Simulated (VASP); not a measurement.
# AgC18 in VASP: single point with PBEsol

Aim: the single point of AgC18 with PBEsol.

All numbers are computed with VASP 6.6.1; they aren't measurements. Logs are shortened: lines on timing, memory, paths and dates and some standing lists are left out, and cuts for length are marked.

### 1 The cell of the first run

The cell holds a slab with vacuum, 19 atoms: a = 7.398 Å, b = 7.398 Å, c = 12.000 Å, α = 90.00°, β = 90.00°, γ = 120.00°.

### 2 Single point, PBEsol, collinear spin

File INCAR:

```
SYSTEM = AgC18
  ALGO = Normal
  EDIFF = 1E-6
  ENCUT = 520
  GGA = PS
  ISIF = 2
  ISMEAR = -1
  ISPIN = 2
  LASPH = .True.
  LCHARG = .False.
  LMAXMIX = 4
  LORBIT = 11
  LREAL = Auto
  LWAVE = .False.
  MAGMOM = 0 0 0 0 0 0 0 0 0 0 0 0 0 0 0 0 0 0 0.07
  NBANDS = 60
  NELM = 150
  PREC = Accurate
  SIGMA = 0.02
```

File KPOINTS:

```
k-points
0
Gamma
  2 2 1
  0 0 0
```

File POSCAR:

```
AgC18
1.0
    7.3980000000      0.0000000000      0.0000000000
   -3.6990000000      6.4068560000      0.0000000000
    0.0000000000      0.0000000000     12.0000000000
C Ag
18 1
Direct
   -0.0030284828     -0.0092553977      0.0807874167
    0.2199064802      0.1022155016      0.0803953333
   -0.0023375891      0.3251182795      0.0803286667
    0.2179333053      0.4343507955      0.0824675000
   -0.0023283101      0.6570854722      0.0802951667
    0.2179231965      0.7681140328      0.0824226667
    0.3312552004     -0.0078515890      0.0806385833
    0.5522456465      0.1026224095      0.0806726667
    0.3312643847      0.3236490722      0.0806950000
    0.5522367089      0.4341552237      0.0806980833
    0.3286556121      0.6565861633      0.0883196667
    0.5548649595      0.7696772020      0.0881974167
    0.6655387952     -0.0081481463      0.0824283333
    0.8857833136      0.1011073138      0.0803317500
    0.6635794874      0.3240478637      0.0804191667
    0.8865163694      0.4355201678      0.0807816667
    0.6655345443      0.6582142630      0.0824277500
    0.8857918640      0.7692166017      0.0803061667
    0.4389212537      0.7118227724      0.2823864167
```

Potentials or basis: VASP PAW PBE potentials, release 64 (C, Ag).

Run with:

```
$ cat potpaw_PBE.64/C/POTCAR potpaw_PBE.64/Ag/POTCAR > POTCAR
$ mpirun -np 1 vasp_std > vasp.out
```

OUTCAR:

```text
SYSTEM = AgC18
   EDIFF = 1E-6
   ENCUT = 520
   GGA = PS
   ISIF = 2
   ISMEAR = -1
   ISPIN = 2
   LASPH = .True.
   LORBIT = 11
   LREAL = Auto
   NELM = 150
   PREC = Accurate

 ion  position               nearest neighbor table
   1  0.997  0.991  0.081-  18 1.42  14 1.42   2 1.43
   2  0.220  0.102  0.080-   7 1.42   9 1.42   1 1.43
   3  0.998  0.325  0.080-   4 1.41  16 1.42  14 1.44
   4  0.218  0.434  0.082-   3 1.41  11 1.43   9 1.44
   5  0.998  0.657  0.080-   6 1.41  16 1.42  18 1.44
   6  0.218  0.768  0.082-   5 1.41  11 1.43   7 1.44
   7  0.331  0.992  0.081-   8 1.42   2 1.42   6 1.44
   8  0.552  0.103  0.081-   7 1.42  15 1.42  13 1.44
   9  0.331  0.324  0.081-  10 1.42   2 1.42   4 1.44
  10  0.552  0.434  0.081-   9 1.42  15 1.42  17 1.44
  11  0.329  0.657  0.088-   4 1.43   6 1.43  12 1.45  19 2.43
  12  0.555  0.770  0.088-  17 1.42  13 1.43  11 1.45  19 2.45
  13  0.666  0.992  0.082-  14 1.41  12 1.43   8 1.44
  14  0.886  0.101  0.080-  13 1.41   1 1.42   3 1.44
  15  0.664  0.324  0.080-   8 1.42  10 1.42  16 1.43
  16  0.887  0.436  0.081-   3 1.42   5 1.42  15 1.43
  17  0.666  0.658  0.082-  18 1.41  12 1.42  10 1.44
  18  0.886  0.769  0.080-  17 1.41   1 1.42   5 1.44
  19  0.439  0.712  0.282-  11 2.43  12 2.45

  LATTYP: Found a hexagonal cell.
 ALAT       =     7.3980000000
 C/A-ratio  =     1.6220600162

  Lattice vectors:

 A1 = (   7.3980000000,   0.0000000000,   0.0000000000)
 A2 = (  -3.6990000000,   6.4068560000,   0.0000000000)
 A3 = (   0.0000000000,   0.0000000000,  12.0000000000)

Analysis of symmetry for initial positions (statically):
=====================================================================
 Subroutine PRICEL returns:
 Original cell was already a primitive cell.

 Routine SETGRP: Setting up the symmetry group for a
 hexagonal supercell.

 Subroutine GETGRP returns: Found  1 space group operations
 (whereof  1 operations were pure point group operations)
 out of a pool of 24 trial point group operations.

The static configuration has the point symmetry C_1 .

Analysis of symmetry for dynamics (positions and initial velocities):
=====================================================================
 Subroutine PRICEL returns:
 Original cell was already a primitive cell.

 Routine SETGRP: Setting up the symmetry group for a
 hexagonal supercell.

 Subroutine GETGRP returns: Found  1 space group operations
 (whereof  1 operations were pure point group operations)
 out of a pool of 24 trial point group operations.

The dynamic configuration has the point symmetry C_1 .

Analysis of structural, dynamic, and magnetic symmetry:
=====================================================================
 Subroutine PRICEL returns:
 Original cell was already a primitive cell.

 Routine SETGRP: Setting up the symmetry group for a
 hexagonal supercell.

 Subroutine GETGRP returns: Found  1 space group operations
 (whereof  1 operations were pure point group operations)
 out of a pool of 24 trial point group operations.

The overall configuration has the point symmetry C_1 .

 Subroutine INISYM returns: Found  1 space group operations
 (whereof  1 operations are pure point group operations),
 and found     1 'primitive' translations

----------------------------------------------------------------------------------------

                                     Primitive cell

  volume of cell :     568.7750

  direct lattice vectors                    reciprocal lattice vectors
     7.398000000  0.000000000  0.000000000     0.135171668  0.078041398  0.000000000
    -3.699000000  6.406856000  0.000000000     0.000000000  0.156082796  0.000000000
     0.000000000  0.000000000 12.000000000     0.000000000  0.000000000  0.083333333

  length of vectors
     7.398000000  7.398000054 12.000000000     0.156082797  0.156082796  0.083333333

  position of ions in fractional coordinates (direct lattice)
     0.996971517  0.990744602  0.080787417
     0.219906480  0.102215502  0.080395333
     0.997662411  0.325118280  0.080328667
     0.217933305  0.434350796  0.082467500
     0.997671690  0.657085472  0.080295167
     0.217923197  0.768114033  0.082422667
[... 11 lines left out ...]
     0.885791864  0.769216602  0.080306167
     0.438921254  0.711822772  0.282386417

  ion indices of the primitive-cell ions
   primitive index   ion index
                 1           1
                 2           2
                 3           3
                 4           4
                 5           5
                 6           6
[... 11 lines left out ...]
                18          18
                19          19

----------------------------------------------------------------------------------------

 KPOINTS: k-points

Automatic generation of k-mesh.
 Grid dimensions read from file:
 generate k-points for:    2    2    1

 Generating k-lattice:

  Cartesian coordinates                     Fractional coordinates (reciprocal lattice)
     0.067585834  0.039020699  0.000000000     0.500000000  0.000000000  0.000000000
     0.000000000  0.078041398  0.000000000     0.000000000  0.500000000  0.000000000
     0.000000000  0.000000000  0.083333333     0.000000000  0.000000000  1.000000000

  Length of vectors
     0.078041399  0.078041398  0.083333333

  Shift w.r.t. Gamma in fractional coordinates (k-lattice)
     0.000000000  0.000000000  0.000000000

 Subroutine IBZKPT returns following result:
 ===========================================

 Found      4 irreducible k-points:

 Following reciprocal coordinates:
            Coordinates               Weight
  0.000000  0.000000  0.000000      1.000000
  0.500000  0.000000  0.000000      1.000000
  0.000000  0.500000  0.000000      1.000000
  0.500000  0.500000  0.000000      1.000000
   k-points           NKPTS =      4   k-points in BZ     NKDIM =      4   number of bands    NBANDS=     60
   number of dos      NEDOS =    301   number of ions     NIONS =     19
   total plane-waves  NPLWV = 282240
   dimension x,y,z NGX =    56 NGY =   56 NGZ =   90
   dimension x,y,z NGXF=   112 NGYF=  112 NGZF=  180
   ions per type =              18   1
   NGX,Y,Z   is equivalent  to a cutoff of  12.58, 12.58, 12.47 a.u.
   NGXF,Y,Z  is equivalent  to a cutoff of  25.17, 25.17, 24.94 a.u.
 SYSTEM =  AgC18
   PREC   = accura    normal or accurate (medium, high low for compatibility)
   ISTART =      0    job   : 0-new  1-cont  2-samecut
   ICHARG =      2    charge: 1-file 2-atom 10-const
   ISPIN  =      2    spin polarized calculation?
   LNONCOLLINEAR =      F non collinear calculations
   LSORBIT =      F    spin-orbit coupling
   LASPH  =      T    aspherical Exc in radial PAW
   ENCUT  =  520.0 eV  38.22 Ry    6.18 a.u.  13.76 13.76 22.31*2*pi/ulx,y,z
   NELM   =    150;   NELMIN=  2; NELMDL= -5     # of ELM steps
   EDIFF  = 0.1E-05   stopping-criterion for ELM
   LREAL  =      T    real-space projection
   EDIFFG = 0.1E-04   stopping-criterion for IOM
   NSW    =      0    number of steps for IOM
   IBRION =     -1    ionic relax: 0-MD 1-quasi-New 2-CG
   NFREE  =      0    steps in history (QN), initial steepest desc. (CG)
   ISIF   =      2    stress and relaxation
   ISYM   =      2    0-nonsym 1-usesym 2-fastsym
   POTIM  = 0.5000    time-step for ionic-motion
   TEBEG  =    0.0;   TEEND  =   0.0 temperature during run
   PSTRESS=    0.0 pullay stress
   NELECT =      83.0000    total number of electrons
   NUPDOWN=      -1.0000    fix difference up-down
   EMIN   =  10.00;   EMAX   =-10.00  energy-range for DOS
   EFERMI =   0.00;   METHOD = LEGACY
   ISMEAR =    -1;   SIGMA  =   0.02  broadening in eV -4-tet -1-fermi 0-gaus
   EFERMI_NEDOS =   21; number of points for ismear=-14 and -15
   IALGO  =     38    algorithm
   IMIX   =      4    mixing-type and parameters
     AMIX     =   0.40;   BMIX     =  1.00
     AMIX_MAG =   1.60;   BMIX_MAG =  1.00
  volume/ion in A,a.u.               =      29.94       202.01
  Fermi-wavevector in a.u.,A,eV,Ry     =   0.861894  1.628744 10.107249  0.742862
  Thomas-Fermi vector in A             =   1.979616
   LORBIT       =     11    0 simple, 1 ext, 2 COOP (PROOUT), +10 PAW based schemes
   GGA     = PS    functional components
   LHFCALC =     F    Hartree Fock is set to
   AEXX    =    0.0000 exact exchange contribution
   IVDW    =     0    specifies the selected vdW correction
   LEPSILON=     F    determine dielectric tensor
   LRPA    =     F    only Hartree local field effects (RPA)
 spin polarized calculation
  energy-cutoff  :      520.00
  volume of cell :      568.78
 maximum number of plane-waves:     15363
 NGX is ok and might be reduce to    56
   NGX = 27   NGY = 27   NGZ = 45

 number of electron      82.9999999 magnetization       0.4713635

 Free energy of the ion-electron system (eV)
  ---------------------------------------------------
  ext. energy  EPLUGINS =         0.00000000
  ---------------------------------------------------
  free energy    TOTEN  =      -173.54501140 eV

  energy without entropy =     -173.53305102  energy(sigma->0) =     -173.53903121

 E-fermi :  -1.2750     XC(G=0):  -4.2173

 val. band max:       -1.2766535187   @ k =   0.5000   0.5000   0.0000
 cond. band min:      -1.2217273138   @ k =   0.0000   0.0000   0.0000
 fundamental gap:      0.0549262049
 Fermi energy:        -1.2749574760

 spin component 1

 k-point     1 :       0.0000    0.0000    0.0000
  band No.  band energies     occupation
      1     -20.8168      1.00000
      2     -18.3405      1.00000
      3     -18.3122      1.00000
      4     -18.1986      1.00000
      5     -18.1976      1.00000
      6     -18.1763      1.00000
[... 45 lines left out ...]
     52       3.6416      0.00000
     53       3.7151      0.00000
[... 166 lines left out ...]
     52       3.5190      0.00000
     53       4.0370      0.00000
 Fermi energy:        -1.2749574760

 spin component 2

 k-point     1 :       0.0000    0.0000    0.0000
  band No.  band energies     occupation
      1     -20.8193      1.00000
      2     -18.3434      1.00000
      3     -18.3101      1.00000
      4     -18.2013      1.00000
      5     -18.1986      1.00000
      6     -18.1783      1.00000
[... 45 lines left out ...]
     52       3.6613      0.00000
     53       3.7572      0.00000
[... 166 lines left out ...]
     52       3.7339      0.00000
     53       4.1828      0.00000
 [bands above 53 left out]

------------------------ aborting loop because EDIFF is reached ----------------------------------------

  FORCE on cell =-STRESS in cart. coord.  units (eV):
  Direction    XX          YY          ZZ          XY          YZ          ZX
  --------------------------------------------------------------------------------------
  -------------------------------------------------------------------------------------
  Total       -0.6053995      0.5846847     -0.1275875     -1.0448074     -0.0000357     -0.0096668
  in kB       -1.7053444      1.6469930     -0.3594002     -2.9431086     -0.0001005     -0.0272302
  external PRESSURE =      -0.1392505 kB  Pullay stress =       0.0000000 kB

 VOLUME and BASIS-vectors are now :
 -----------------------------------------------------------------------------
  energy-cutoff  :      520.00
  volume of cell :      568.78
      direct lattice vectors                 reciprocal lattice vectors
     7.398000000  0.000000000  0.000000000     0.135171668  0.078041398  0.000000000
    -3.699000000  6.406856000  0.000000000     0.000000000  0.156082796  0.000000000
     0.000000000  0.000000000 12.000000000     0.000000000  0.000000000  0.083333333

 POSITION                                       TOTAL-FORCE (eV/Angst)
 -----------------------------------------------------------------------------------
      3.71083      6.34756      0.96945        -0.001889      0.001347      0.000584
      1.24877      0.65488      0.96474         0.002984      0.009432     -0.004549
      6.17809      2.08299      0.96394        -0.000446      0.004395      0.001952
      0.00561      2.78282      0.98961         0.000150     -0.004278     -0.001400
      4.95022      4.20985      0.96354         0.000459     -0.003402      0.005072
     -1.22906      4.92120      0.98907        -0.001987     -0.001549      0.002577
[... 11 lines left out ...]
      3.70776      4.92826      0.96367         0.004271      0.002103     -0.000090
      0.61411      4.56055      3.38864         0.002125      0.002223      0.002550
 -----------------------------------------------------------------------------------
    total drift:                               -0.006883     -0.040048      0.041556

  FREE ENERGIE OF THE ION-ELECTRON SYSTEM (eV)
  ---------------------------------------------------
  free  energy   TOTEN  =      -173.5450114018 eV

  energy  without entropy=     -173.5330510198  energy(sigma->0) =     -173.53903121

 total charge

# of ion       s       p       d       tot
------------------------------------------
    1        0.857   1.789   0.000   2.646
    2        0.857   1.791   0.000   2.648
    3        0.858   1.787   0.000   2.645
    4        0.858   1.784   0.000   2.642
    5        0.858   1.787   0.000   2.645
    6        0.858   1.784   0.000   2.641
[... 11 lines left out ...]
   18        0.858   1.787   0.000   2.645
   19        0.344   0.074   9.315   9.733
--------------------------------------------------
tot         15.773  32.200   9.315  57.287

 magnetization (x)

# of ion       s       p       d       tot
------------------------------------------
    1       -0.000  -0.006   0.000  -0.006
    2       -0.000  -0.006   0.000  -0.006
    3       -0.000  -0.002   0.000  -0.002
    4        0.000   0.003   0.000   0.003
    5       -0.000  -0.002   0.000  -0.002
    6        0.000   0.003   0.000   0.003
[... 11 lines left out ...]
   18        0.000  -0.000   0.000  -0.000
   19        0.178   0.010  -0.012   0.176
--------------------------------------------------
tot          0.181  -0.019  -0.012   0.150
```

It took 7.3 min on 1 thread of AMD EPYC 9R45 (Zen 5), shared host; peak memory 0.84 GiB.

What came out:

- Free energy: -173.5450 eV
- Largest force: 0.019 eV/Å
- Net moment: 0.47 μB per cell
- Site moments: C -0.01, -0.00, +0.00 (each value once); Ag +0.18 μB
- Valence electrons inside the program's atomic spheres: C 2.65, 2.64, 2.62, 2.63 (each value once); Ag 9.73

Forces on the atoms (eV/Å):
```
C   -0.002  0.001  0.001
C    0.003  0.009 -0.005
C    0.000  0.004  0.002
C    0.000 -0.004 -0.001
C    0.000 -0.003  0.005
C   -0.002 -0.002  0.003
C   -0.005  0.003  0.000
C   -0.003  0.002  0.000
C    0.001 -0.012  0.002
C    0.005  0.000 -0.001
C   -0.012 -0.014  0.001
C    0.003  0.006 -0.003
C   -0.005 -0.001 -0.006
C    0.011  0.001  0.000
C   -0.011  0.001  0.008
C    0.011  0.006 -0.002
C    0.000 -0.002 -0.005
C    0.004  0.002  0.000
Ag   0.002  0.002  0.003
```

Caveat: the k points lie up to 0.49 Å⁻¹ apart; there is no dipole correction, which matters where the two faces differ; the PAW data sets were made with another functional, which shifts forces and pressure a little.
